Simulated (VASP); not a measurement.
A VASP calculation is set up with these files.

File POSCAR:
```
Te
1
    2.2300000000    -3.8624730000     0.0000000000
    2.2300000000     3.8624730000     0.0000000000
    0.0000000000     0.0000000000     5.9300000000
Te
3
Direct
  0.0000000000   0.2630000000   0.6666670000
  0.7370000000   0.7370000000   0.0000000000
  0.2630000000   0.0000000000   0.3333330000
```

INCAR:
```
SYSTEM = Te
PREC = Accurate
ENCUT = 400
EDIFF = 1E-6
NELM = 100
ALGO = Normal
LREAL = .FALSE.
LASPH = .TRUE.
ISMEAR = 0
SIGMA = 0.05
GGA = PE
LMAXMIX = 4
LWAVE = .FALSE.
LCHARG = .FALSE.
ISIF = 2
LSORBIT = .TRUE.
MAGMOM = 0 0 0 0 0 0 0 0 0
GGA_COMPAT = .FALSE.
```

File KPOINTS:
```
Automatic mesh
0
Gamma
5 5 4
0 0 0
```

POTCAR, in this order: Te (PBE.64 set). Program: vasp_std.

The resulting files:

File standard output:
```
 POSCAR found type information on POSCAR Te
 POSCAR found :  1 types and       3 ions
 Reading from existing POTCAR

 -----------------------------------------------------------------------------
|                                                                             |
|     EEEEEEE  RRRRRR   RRRRRR   OOOOOOO  RRRRRR      ###     ###     ###     |
|     E        R     R  R     R  O     O  R     R     ###     ###     ###     |
|     E        R     R  R     R  O     O  R     R     ###     ###     ###     |
|     EEEEE    RRRRRR   RRRRRR   O     O  RRRRRR       #       #       #      |
|     E        R   R    R   R    O     O  R   R                               |
|     E        R    R   R    R   O     O  R    R      ###     ###     ###     |
|     EEEEEEE  R     R  R     R  OOOOOOO  R     R     ###     ###     ###     |
|                                                                             |
|     ERROR: Noncollinear calculations require that VASP is compiled          |
|     without the flag -DNGXhalf and-DNGZhalf.                                |
|     You probably tried to run a noncollinear calculation                    |
|     (LNONCOLLINEAR=T) with the executable vasp_std. Use vasp_ncl            |
|     instead!                                                                |
|                                                                             |
|       ---->  I REFUSE TO CONTINUE WITH THIS SICK JOB ... BYE!!! <----       |
|                                                                             |
 -----------------------------------------------------------------------------
```

Question: From input and log, find the fault in this run and mend it.

Answer: The cause: LSORBIT needs the non-collinear program vasp_ncl. VASP stops with an error: ERROR: Noncollinear calculations require that VASP is compiled without the flag -DNGXhalf and-DNGZhalf. You probably tried to run a noncollinear calculation (LNONCOLLINEAR=T) with the executable vasp_std. Use vasp_ncl instead! ----> I REFUSE TO CONTINUE WITH THIS SICK JOB ... BYE!!! <---- To mend it, run vasp_ncl.

The mended run (PBE GGA with spin-orbit coupling, plane waves, VASP's PBE PAW potentials (set 64)) converges, and its OSZICAR ends with
```
   1 F= -.97431021E+01 E0= -.97431021E+01  d E =-.990151E-11  mag=    -0.0000    -0.0000     0.0000
```

The compound is Te in the trig structure. The cell was not relaxed at this level.
